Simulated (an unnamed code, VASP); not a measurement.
## HfTe2: VASP beside the unnamed code

Aim: how closely do two programs agree when they are given the same cell, functional and k mesh? Of the first pair: The structure shown is the start of the unnamed-code relaxation below; VASP solves that cell, so the two are compared at the walk's first step.

Main program and level: unnamed code; plane waves, with VASP 6.6.1 beside it; LDA.

## (1) The structure

The cell holds 3 atoms: 1 Hf and 2 Te. Cell: a = 3.950 Å, b = 3.950 Å, c = 31.000 Å, α = 90.0°, β = 90.0°, γ = 120.0°. Vacuum lies along c. The height across the vacuum is the one that the program set for its solve, not the one typed.

As a file:

```cif
data_structure
_symmetry_space_group_name_H-M 'P 1'
_symmetry_Int_Tables_number 1
_cell_length_a 3.9500
_cell_length_b 3.9500
_cell_length_c 31.0000
_cell_angle_alpha 90.000
_cell_angle_beta 90.000
_cell_angle_gamma 120.000
_cell_volume 418.88
loop_
_atom_site_label
_atom_site_type_symbol
_atom_site_fract_x
_atom_site_fract_y
_atom_site_fract_z
_atom_site_occupancy
Hf1 Hf 0.33333 0.66667 0.32258 1
Te2 Te 0.66667 0.33333 0.38065 1
Te3 Te 0.66667 0.33333 0.26452 1
```

## (2) the unnamed code: relaxation, LDA

The unnamed code runs on its PAW soft_1 files.

The two programs are compared at the cell with which this relaxation starts, whose forces are those of its first step.

input.yaml

```yaml
crystal:
  lattice:
    - [3.95, 0.0, 0.0]
    - [-1.975, 3.4208, 0.0]
    - [0.0, 0.0, 20.0]
  atoms:
    - { symbol: Hf, position: [0.333333, 0.666667, 0.5] }
    - { symbol: Te, position: [0.666667, 0.333333, 0.59] }
    - { symbol: Te, position: [0.666667, 0.333333, 0.41] }
  periodic: [true, true, false]
kpoints:
  mp_grid: { grid: [12, 12, 1] }
hamiltonian:
  xc: lda
  pseudopotentials: { kind: paw, paw: { folder: soft_1 }, xc_functional: pbe }
scf:
  occupations: { method: gaussian, width: 0.02 }
output:
  forces: true
  stress: true
  eigenvalues: true
  write_density: true
  write_potential: true
  elf: true
  volumetric_format: npy
relax:
  adjacent_minimum: "off"
  f_tol: 0.005
  max_steps: 80
  cell: { stress_2d_tol: 0.02 }
```

Run with:

```sh
dft run input.yaml --threads 4 --pin off --max-ram 16384MiB --backend cpu --events-out ev --progress --plain --runs-dir out
```

Numbers of over 12 decimals in the logs are rounded to 6 here.

Log:

```text
Warning: crystal.periodic: the lattice vector that does not repeat stood 0.000° off the slab's normal, 20.000 Å along it as the deck builds it. The run solves the slab on a vector along the normal, 31.000 Å long, with every atom where it was (on the deck's vector they left 16.40 Å outside them, and the widest stretch free of ions among them is 1.80 Å). A fractional position that the run reports is one of the run's ce [...]
Warning: the atoms were moved onto the symmetric positions of the space group found under crystal.symmetry.tolerance 1.0e-5 (fractional; no operation is sought that the atoms, as they stand in a round, miss by more than twice it, and no atom is moved by as much as it), and the run uses the moved positions. Before a round's move an operation carried an atom to 5.27e-6 Å from where it should land, the largest such dist [...]
[...]
SCF iter  10: F=—  HF=-29133.850681 eV  |F-HF|=—  |Δ(HF+E_count)|=  3.38e-10  Δρ=3.31e-8  dr2=3.40e-12  ethr=1.00e-12  ⟨swp⟩=2.1  Hψ=1198  notcnv=0
SCF iter  11: F=-29133.850681 eV  HF=-29133.850681 eV  |F-HF|=7.28e-11  |Δ(HF+E_count)|=  4.73e-11  Δρ=6.72e-9  dr2=4.18e-13  ethr=1.00e-12  ⟨swp⟩=11.6  Hψ=4626  notcnv=0
SCF 4 converged in 11 iterations: F = -29133.850681 eV  dr2 = 4.18e-13
relax step   4: F+E_penalty+E_count = -29133.85068085 eV  Δ(F+E_penalty+E_count) = -7.389e-4 eV  max|allowed force component| = 2.435e-3 eV/Å  Δτ_max = 0.0053 Å  P = +0.003 N/m  Ω = 388.057 Å³  energy of the carried Pulay correction = +1.789e-3 eV  fix = [c, alpha, beta]  reactions: c +0.000 N/m  (11 SCF iters, accepted)
Initial wavefunctions: pseudopotential atomic-orbital guess (no wavefunctions were taken with the density)
iter 1 solved again at ethr=3.65e-7 eV; its pass at ethr=3.10e-3 eV (dr2=2.12e-4 eV) is discarded
SCF iter   1: F=—  HF=-29133.848953 eV  |F-HF|=—  |Δ(HF+E_count)|=         —  Δρ=4.45e-5  dr2=1.61e-6  ethr=3.65e-7  ⟨swp⟩=6.9  Hψ=7118  notcnv=0
preconditioner: auto → Resta (q_TF=auto, 1.988 Å⁻¹)  ε∞=1.8  [insulator: Δε(μ)=0.109 eV  Ē_g=11.305 eV  σ=0.020 eV  W_gap=1.00  n_scr=48 (ndim 8)  ℏωp=10.3 eV  f_vac=0.755  D(μ)=0.00/eV (n_scr^D=0)  ε∞_Penn≈1.8  vacuum switching on, ρ_ref=9.3e-3 e/Å³]
SCF iter   2: F=—  HF=-29133.849032 eV  |F-HF|=—  |Δ(HF+E_count)|=   7.93e-5  Δρ=2.39e-5  dr2=7.69e-7  ethr=2.77e-9  ⟨swp⟩=4.1  Hψ=1845  notcnv=0
SCF iter   3: F=—  HF=-29133.849032 eV  |F-HF|=—  |Δ(HF+E_count)|=   6.90e-8  Δρ=1.12e-5  dr2=2.31e-7  ethr=1.33e-9  ⟨swp⟩=2.6  Hψ=1324  notcnv=0
SCF iter   4: F=—  HF=-29133.849032 eV  |F-HF|=—  |Δ(HF+E_count)|=   3.42e-8  Δρ=5.89e-6  dr2=2.17e-7  ethr=3.99e-10  ⟨swp⟩=3.4  Hψ=1212  notcnv=0
SCF iter   5: F=—  HF=-29133.849032 eV  |F-HF|=—  |Δ(HF+E_count)|=   2.24e-8  Δρ=2.00e-6  dr2=8.12e-9  ethr=3.74e-10  ⟨swp⟩=2.2  Hψ=787  notcnv=0
SCF iter   6: F=—  HF=-29133.849032 eV  |F-HF|=—  |Δ(HF+E_count)|=   3.00e-9  Δρ=4.26e-7  dr2=4.18e-10  ethr=1.40e-11  ⟨swp⟩=3.3  Hψ=1485  notcnv=0
SCF iter   7: F=—  HF=-29133.849032 eV  |F-HF|=—  |Δ(HF+E_count)|=  2.33e-10  Δρ=1.36e-7  dr2=2.46e-11  ethr=1.00e-12  ⟨swp⟩=3.1  Hψ=1498  notcnv=0
SCF iter   8: F=—  HF=-29133.849032 eV  |F-HF|=—  |Δ(HF+E_count)|=  3.64e-11  Δρ=3.16e-8  dr2=2.80e-12  ethr=1.00e-12  ⟨swp⟩=1.5  Hψ=718  notcnv=0
SCF iter   9: F=-29133.849032 eV  HF=-29133.849032 eV  |F-HF|=1.09e-11  |Δ(HF+E_count)|=  2.55e-11  Δρ=4.22e-9  dr2=6.30e-14  ethr=1.00e-12  ⟨swp⟩=11.7  Hψ=4731  notcnv=0
SCF 5 converged in 9 iterations: F = -29133.849032 eV  dr2 = 6.30e-14
relax step   5: F+E_penalty+E_count = -29133.84903180 eV  Δ(F+E_penalty+E_count) = +1.649e-3 eV  max|allowed force component| = 1.993e-3 eV/Å  Δτ_max = 0.0000 Å  P = -0.003 N/m  Ω = 388.057 Å³  fix = [c, alpha, beta]  reactions: c -0.000 N/m  stress off target by 2.76e-3 N/m on what of the cell is left free  SCF on the basis re-selected at this cell (its energy is not comparable with the rows above)  (9 SCF iters)
basis re-selected at this cell: Δ(F+E_penalty+E_count) = +1.649e-3 eV, ΔP = -0.006 N/m vs the last step (what re-selecting the basis moved, of the pressure what is left beyond the Pulay correction that the steps carried, after the strain that the cell walked since its last selection, with what the two solves' SCF thresholds leave and, on support functions, any second-order correction that the steps lacked; it is no m [...]
WARN: The output density's exchange-correlation potential varies sharply where the density is thin. Do not read a vacuum level from v_tot or v_xc, or from such a field of the output density. On a cell that repeats whose density bears no net charge and no dipole along the vacuum's axis use v_es (v_loc + v_h of the components); under efield.dipole_correction with no amplitude use v_es + v_field, which holds any externa [...]
SCF converged after 9 iterations
Free energy (F): -29133.849032 eV
Harris-Foulkes:  -29133.849032 eV  (|F-HF|=1.09e-11)
Internal energy: -29133.849031 eV  (E = F + TS)
E sigma→0 (E₀):  -29133.849032 eV
Entropy (-TS):   -0.000000 eV (-0.000 meV/atom)
Fermi energy:    -5.479213 eV
--- Per-component energies (eV) ---
  E_band       = -1582.685525
  E_kinetic    = 756.534746
  E_local      = -158378.979770  (includes V_loc(G=0)·N_el)
  E_nonlocal   = 218.071053
  E_hartree    = 78574.188243
  E_xc         = -507.722642
  E_vxc        = -459.405671  (∫ρ·V_xc dr)
  E_paw        = -16494.434699  (= ΣΔE_a)
  E_vpaw       = -867.282602  (= ΣTr[D̂ρ^β])
  E_aug_tail   = 0.000265  (compensation charges beyond the density's cutoff)
  E_ewald      = 66694.679400
  E_core_change = 3.814372  (= ΣΔE_core)
  E_smearing   = -0.000000  (= −TS)
  E_closure    = -0.000000  (closes the sum)
  Σ components = -29133.849032   (vs F -29133.849032, Δ=0.00e0)
--- Forces (eV/Å), atoms counted from 1 ---
  atom   1  Hf     0.00000000     0.00000000     0.00000000
  atom   2  Te    -0.00000000     0.00000000    -0.00199290
  atom   3  Te     0.00000000     0.00000000     0.00199290
  max |Σ_I F_I| component: 3.47e-16 eV/Å
--- 2D stress c σ (N/m, compression-positive) ---
       -0.002757       0.000000       0.000000
        0.000000      -0.002757       0.000000
        0.000000       0.000000      -0.000000
  P = ½ c Tr σ = -0.0028 N/m
--- Band table (eV; the first three rows and the last of 19) ---
  k-point 0: bands = ["-67.6994", "-41.3117", "-41.3117", "-41.3087", "-41.3087", "-41.2787", "-41.2787", "-41.2752", "-41.2752", "-41.2675", "-41.2598", "-36.3177", "-36.3177", "-36.2765", "-17.7856", "-17.7191", "-17.6869", "-17.6677", "-17.6677", "-17.6629", "-17.6629", "-17.3476", "-16.2973", "-9.9727", "-6.5455", "-6.5182", "-6.5182", "-5.5319", "-5.5319", "-4.3120", "-2.0736", "-2.0736", "-1.9077", "-1.9077", "-1.4590"]
  k-point 1: bands = ["-67.6992", "-41.3115", "-41.3112", "-41.3089", "-41.3082", "-41.2788", "-41.2788", "-41.2756", "-41.2753", "-41.2672", "-41.2595", "-36.3254", "-36.3193", "-36.2743", "-17.7766", "-17.7201", "-17.6865", "-17.6681", "-17.6672", "-17.6642", "-17.6631", "-17.2771", "-16.2546", "-9.8760", "-6.8463", "-6.6422", "-6.4662", "-5.6864", "-5.6707", "-4.3592", "-2.2530", "-2.2262", "-2.0123", "-1.8986", "-0.9905"]
  k-point 2: bands = ["-67.6987", "-41.3110", "-41.3096", "-41.3096", "-41.3067", "-41.2791", "-41.2790", "-41.2765", "-41.2753", "-41.2665", "-41.2586", "-36.3464", "-36.3239", "-36.2682", "-17.7599", "-17.7226", "-17.6854", "-17.6691", "-17.6670", "-17.6659", "-17.6634", "-17.0664", "-16.1323", "-9.6016", "-7.6092", "-6.9878", "-6.3282", "-6.0442", "-5.9894", "-4.5760", "-2.6009", "-2.2960", "-2.2306", "-1.5003", "-0.4119"]
  k-point 18: bands = ["-67.6960", "-41.3093", "-41.3057", "-41.3043", "-41.3037", "-41.2830", "-41.2788", "-41.2781", "-41.2772", "-41.2633", "-41.2548", "-36.4072", "-36.3841", "-36.2390", "-17.7350", "-17.7257", "-17.6825", "-17.6741", "-17.6705", "-17.6680", "-17.6624", "-15.6864", "-15.3837", "-9.3877", "-9.0322", "-8.6378", "-7.9923", "-7.7425", "-6.3965", "-4.2971", "-3.2542", "-1.8565", "-1.3648", "-0.4076", "-0.1999"]
--- Relaxed structure (4 steps of the walk, 3 accepted, 1 SCFs on fresh bases) ---
  F+E_penalty+E_count = -29133.84903180 eV   max|allowed force component| = 1.993e-3 eV/Å   (the final SCF, on the basis selected at the relaxed cell)
  cell:  # Å, volume = 388.0574 Å³
    - [3.801910, 0, 0]
    - [-1.900955, 3.292551, 0]
    - [0, 0, 31.0]
  atoms:
    - { symbol: Hf, position: [0.333333, 0.666667, 0.322581] }
    - { symbol: Te, position: [0.666667, 0.333333, 0.381628] }
    - { symbol: Te, position: [0.666667, 0.333333, 0.263534] }
```

Run time: 38 s. Hardware: 4 threads of Arm Neoverse V2, shared host; peak memory 0.79 GiB.

## (3) VASP: single point, LDA, start cell, pair 1

The same cell, functional (in two slightly different forms), mesh and smearing now go to VASP, with its own data sets.

Lines of VASP's logs that name or quote its potential files are left out.

INCAR

```
SYSTEM = HfTe2
PREC = Accurate
ENCUT = 400
EDIFF = 1E-06
NELM = 120
ISMEAR = 0
SIGMA = 0.02
LREAL = .FALSE.
ALGO = Normal
GGA = PW92
NBANDS = 17
LASPH = .TRUE.
LORBIT = 11
LWAVE = .FALSE.
LCHARG = .FALSE.
ISIF = 2
LDIPOL = .TRUE.
IDIPOL = 3
DIPOL = 0.5 0.5 0.323
LVHAR = .TRUE.
GGA_COMPAT = .FALSE.
EFERMI = MIDGAP
NELMDL = -8
KPAR = 2
```

POSCAR

```
HfTe2
1.0
    3.9500000000      0.0000000000      0.0000000000
   -1.9750000000      3.4208000000      0.0000000000
    0.0000000000      0.0000000000     31.0000000000
Hf Te
1 2
Direct
    0.3333332846      0.6666665692      0.3225806452
    0.6666666179      0.3333332359      0.3806451613
    0.6666666179      0.3333332359      0.2645161290
```

KPOINTS

```
Automatic mesh
0
Gamma
12 12 1
0 0 0
```

Potentials, in the order of the species: Hf_pv and Te (LDA family, release 64).

Run with:

```sh
mpirun -np 2 vasp_std
```

Log:

```text
[banner, memory and clock lines left out]
running    2 mpi-ranks, on    1 nodes
 distrk:  each k-point on    1 cores,    2 groups
 distr:  one band on    1 cores,    1 groups

 POSCAR found type information on POSCAR HfTe
 POSCAR found :  2 types and       3 ions
|                                                                             |
|               ----> ADVICE to this user running VASP <----                  |
|                                                                             |
|     You enforced a specific xc type in the INCAR file but a different       |
|     [... a line on the potential file left out ...]
|     I HOPE YOU KNOW WHAT YOU ARE DOING!                                     |
|                                                                             |

 LDA part: xc-table for (Slater(with rela. corr.)+PW92), standard interpolation
 POSCAR, INCAR and KPOINTS ok, starting setup
 FFT: planning ... GRIDC
 FFT: planning ... GRID_SOFT
 FFT: planning ... GRID
 WAVECAR not read
 entering main loop
       N       E                     dE             d eps       ncg     rms          rms(c)
DAV:   1     0.847484597251E+02    0.84748E+02   -0.78343E+03   814   0.723E+02
DAV:   2    -0.120287909097E+02   -0.96777E+02   -0.95270E+02   874   0.140E+02
DAV:   3    -0.209367763382E+02   -0.89080E+01   -0.88739E+01   979   0.423E+01
DAV:   4    -0.211510372544E+02   -0.21426E+00   -0.21406E+00  1065   0.730E+00
DAV:   5    -0.211534271397E+02   -0.23899E-02   -0.23888E-02  1025   0.821E-01
DAV:   6    -0.211535037021E+02   -0.76562E-04   -0.76560E-04  1051   0.103E-01
DAV:   7    -0.211535047876E+02   -0.10855E-05   -0.10855E-05   968   0.136E-02
DAV:   8    -0.211535048109E+02   -0.23231E-07   -0.23206E-07   787   0.189E-03    0.395E+01
DAV:   9    -0.201234261452E+02    0.10301E+01   -0.36700E+00   700   0.793E+00    0.293E+01
DAV:  10    -0.201159582481E+02    0.74679E-02   -0.17685E+00   795   0.639E+00    0.119E+01
DAV:  11    -0.200136979430E+02    0.10226E+00   -0.40198E-01   780   0.284E+00    0.893E-01
DAV:  12    -0.200121987630E+02    0.14992E-02   -0.39823E-02   838   0.944E-01    0.890E-01
DAV:  13    -0.200124720295E+02   -0.27327E-03   -0.55768E-03   775   0.367E-01    0.397E-01
DAV:  14    -0.200124071583E+02    0.64871E-04   -0.56225E-04   790   0.124E-01    0.191E-01
DAV:  15    -0.200125497307E+02   -0.14257E-03   -0.36608E-04   660   0.866E-02    0.420E-02
DAV:  16    -0.200125871543E+02   -0.37424E-04   -0.64646E-05   853   0.364E-02    0.403E-02
DAV:  17    -0.200126674383E+02   -0.80284E-04   -0.11031E-05   707   0.129E-02    0.185E-02
DAV:  18    -0.200128762230E+02   -0.20878E-03   -0.66650E-05   683   0.242E-02    0.486E-02
DAV:  19    -0.200128964074E+02   -0.20184E-04   -0.19544E-06   802   0.635E-03    0.370E-02
DAV:  20    -0.200129471828E+02   -0.50775E-04   -0.45774E-06   662   0.864E-03    0.102E-02
DAV:  21    -0.200129679574E+02   -0.20775E-04   -0.16446E-06   669   0.454E-03    0.136E-02
DAV:  22    -0.200129742561E+02   -0.62987E-05   -0.24259E-07   595   0.242E-03    0.555E-03
DAV:  23    -0.200129860123E+02   -0.11756E-04   -0.47474E-07   570   0.273E-03    0.291E-03
DAV:  24    -0.200129868041E+02   -0.79179E-06   -0.25548E-08   437   0.901E-04
   1 F= -.20012987E+02 E0= -.20012987E+02  d E =-.233627E-57
```

OUTCAR, selected parts (step 3):

```text
ion  position               nearest neighbor table
   1  0.333  0.667  0.323-   2 2.91   3 2.91   2 2.91   2 2.91   3 2.91   3 2.91
   2  0.667  0.333  0.381-   1 2.91   1 2.91   1 2.91   3 3.60
   3  0.667  0.333  0.265-   1 2.91   1 2.91   1 2.91   2 3.60

  LATTYP: Found a hexagonal cell.
 ALAT       =     3.9500000000
 C/A-ratio  =     7.8481012658

 Subroutine GETGRP returns: Found 12 space group operations
 (whereof  6 operations were pure point group operations)

The static configuration has the point symmetry C_3v.
 The point group associated with its full space group is D_3h.

 Found     19 irreducible k-points:

   k-points           NKPTS =     19   k-points in BZ     NKDIM =     19   number of bands    NBANDS=     17

   dimension x,y,z NGX =    28 NGY =   28 NGZ =  210
   dimension x,y,z NGXF=    56 NGYF=   56 NGZF=  420

   ENCUT  =  400.0 eV  29.40 Ry    5.42 a.u.   6.44  6.44 50.55*2*pi/ulx,y,z

   NELECT =      22.0000    total number of electrons

 k-points in reciprocal lattice and weights: Automatic mesh
   0.00000000  0.00000000  0.00000000       0.007
   0.08333333  0.00000000  0.00000000       0.042
   0.16666667  0.00000000  0.00000000       0.042
   0.25000000  0.00000000  0.00000000       0.042
   0.33333333  0.00000000  0.00000000       0.042
   0.41666667  0.00000000  0.00000000       0.042
   0.50000000  0.00000000  0.00000000       0.021
   0.08333333  0.08333333  0.00000000       0.042
   0.16666667  0.08333333  0.00000000       0.083
[...]
0.33333333  0.25000000  0.00000000       0.083
   0.33333333  0.33333333  0.00000000       0.014

 dipolmoment           0.000000      0.000000      0.000006 electrons x Angstroem

 average (electrostatic) potential at core
       1 -46.5464       2 -97.5946       3 -97.5946

 E-fermi :  -3.4103

 k-point     1 :       0.0000    0.0000    0.0000
  band No.  band energies     occupation
    ...
      7      -4.6194      2.00000
      8      -4.6194      2.00000
      9      -4.0581      2.00000
     10      -3.6621      2.00000
     11      -3.6621      2.00000
     12      -2.0214      0.00000
     13      -0.2428      0.00000
     14      -0.2428      0.00000
     15      -0.0270      0.00000
     16      -0.0270      0.00000
    ...

 k-point     2 :       0.0833    0.0000    0.0000
  band No.  band energies     occupation
    ...
      7      -4.9139      2.00000
      8      -4.5753      2.00000
      9      -4.2535      2.00000
     10      -3.7924      2.00000
     11      -3.6602      2.00000
     12      -2.0966      0.00000
     13      -0.3731      0.00000
     14      -0.2598      0.00000
     15      -0.1215      0.00000
     16      -0.0832      0.00000
    ...

 k-point     3 :       0.1667    0.0000    0.0000
  band No.  band energies     occupation
    ...
      7      -5.5926      2.00000
      8      -4.7287      2.00000
      9      -4.4565      2.00000
     10      -4.0987      2.00000
     11      -3.7403      2.00000
     12      -2.3654      0.00000
     13      -0.4755      0.00000
     14      -0.4233      0.00000
     15      -0.3280      0.00000
     16       0.2926      0.00000
    ...

  Total       -2.6718562     -2.6718557     -0.3910212      0.0000000      0.0000000      0.0000000
  in kB      -10.2196774    -10.2196754     -1.4956308      0.0000000      0.0000000      0.0000000
  external PRESSURE =      -7.3116612 kB  Pullay stress =       0.0000000 kB

  energy-cutoff  :      400.00
  volume of cell :      418.88
      direct lattice vectors                 reciprocal lattice vectors
     3.950000000  0.000000000  0.000000000     0.253164557  0.146164640  0.000000000
    -1.975000000  3.420800000  0.000000000     0.000000000  0.292329280  0.000000000
     0.000000000  0.000000000 31.000000000     0.000000000  0.000000000  0.032258065

 POSITION                                       TOTAL-FORCE (eV/Angst)
 -----------------------------------------------------------------------------------
      0.00000      2.28053     10.00000         0.000000     -0.000000      0.000000
      1.97500      1.14027     11.80000        -0.000000      0.000000     -0.104007
      1.97500      1.14027      8.20000         0.000000      0.000000      0.104007
 -----------------------------------------------------------------------------------
    total drift:                                0.000000      0.000320      0.000066

  FREE ENERGIE OF THE ION-ELECTRON SYSTEM (eV)
  ---------------------------------------------------
  free  energy   TOTEN  =       -20.0129868041 eV

  energy  without entropy=      -20.0129868041  energy(sigma->0) =      -20.01298680

 vacuum level on the upper side and lower side of the slab         2.286         2.286

 total charge
# of ion       s       p       d       tot
------------------------------------------
    1        0.299   6.373   1.500   8.173
    2        1.377   2.048   0.032   3.458
    3        1.377   2.048   0.032   3.458
--------------------------------------------------
tot          3.054  10.470   1.565  15.089

[... 3 further parts left out ...]
```

Harder data sets than Hf_pv exist (the GW ones), and pressures, volumes and forces can shift noticeably with them.

## (4) Differences

Known differences besides the potentials themselves: the unnamed code cuts the interaction across the vacuum, VASP repeats the sheet with a dipole correction (LDIPOL); the data sets hold 58 valence electrons in the unnamed code (on its PAW soft_1 files) and 22 in VASP; VASP's log shows a relativistic correction to its local exchange, the unnamed code's none; the unnamed code takes its cutoff from its data sets, VASP runs at 400 eV. Total energies have different zeros and are not compared.

Forces (eV/Å; atoms numbered as in POSCAR):

```csv
atom,"unnamed code x, y, z","VASP x, y, z"
Hf1,"0.000, 0.000, 0.000","0.000, 0.000, 0.000"
Te2,"0.000, 0.000, -0.113","0.000, 0.000, -0.104"
Te3,"0.000, 0.000, 0.113","0.000, 0.000, 0.104"
```

The forces differ by 4.4 meV/Å r.m.s., which is 8.9 % of the r.m.s. force of 0.049 eV/Å (both taken over all components). Where the cell holds vacuum, a pressure given here is an average over it and none of the material.

## (5) the unnamed code: relaxation, LDA

This run makes the geometry at which the two programs are then compared.

The structure compared here is the end of the unnamed-code relaxation.

This is the run of step 2 again, met here at its other cell.

(Part 1 of 2 ends here.)

[Lines on the potential files, build, host, timing and source positions are cut from VASP's logs without a mark.]

[Logs are printed without paths, hosts, clocks, repeated set-up lines and the standing remarks that a program may print on its own settings, such as how far it seeks lower states.]

[Hosts, paths, dates, database ids (printed as entryN), source tags and the programs' standing remarks are cut or masked in the printed files.]

[VASP runs that did not converge can be left out without a line of their own.]
